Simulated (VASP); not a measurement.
HgS (zinc blende) is relaxed at rising pressure, each step from the one before. Symmetry mostly holds the structure type, and other phases were not tried. The mesh follows the cell, and a change of mesh leaves a small step in the series.

```xyz
2
Lattice="0.0000 2.9998 2.9998 2.9998 0.0000 2.9998 2.9998 2.9998 0.0000" Properties=species:S:1:pos:R:3 pbc="T T T"
Hg     0.0000     0.0000     0.0000
S      1.4999     1.4999     1.4999
```

Method: PBE GGA, VASP's PBE PAW potentials (set 64) (plane waves; VASP). Settings: 500 eV cut-off, 11×11×11 Γ-centred mesh, first-order Methfessel-Paxton smearing of 0.10 eV, potentials Hg S.

Unless said otherwise, spin-orbit coupling is left out, though it shifts the bands of the heavy elements here.

```json
[
 {"P (GPa)": "0", "V (Å³/atom)": "26.99", "H − H(0) (eV/atom)": "0.000", "space group": "F-43m", "gap on the mesh (eV)": "0.00", "k-mesh": "11×11×11"},
 {"P (GPa)": "5", "V (Å³/atom)": "24.89", "H − H(0) (eV/atom)": "0.808", "space group": "F-43m", "gap on the mesh (eV)": "0.00", "k-mesh": "11×11×11"},
 {"P (GPa)": "10", "V (Å³/atom)": "23.48", "H − H(0) (eV/atom)": "1.562", "space group": "F-43m", "gap on the mesh (eV)": "0.00", "k-mesh": "11×11×11"},
 {"P (GPa)": "20", "V (Å³/atom)": "21.53", "H − H(0) (eV/atom)": "2.963", "space group": "F-43m", "gap on the mesh (eV)": "0.00", "k-mesh": "11×11×11"},
 {"P (GPa)": "30", "V (Å³/atom)": "20.19", "H − H(0) (eV/atom)": "4.263", "space group": "F-43m", "gap on the mesh (eV)": "0.00", "k-mesh": "12×12×12"},
 {"P (GPa)": "45", "V (Å³/atom)": "18.74", "H − H(0) (eV/atom)": "6.082", "space group": "F-43m", "gap on the mesh (eV)": "0.00", "k-mesh": "12×12×12"}
]
```

Pressures at which the relaxation failed are left out.

The compound is HgS in the zinc blende structure, metacinnabar; cinnabar is the stable form.
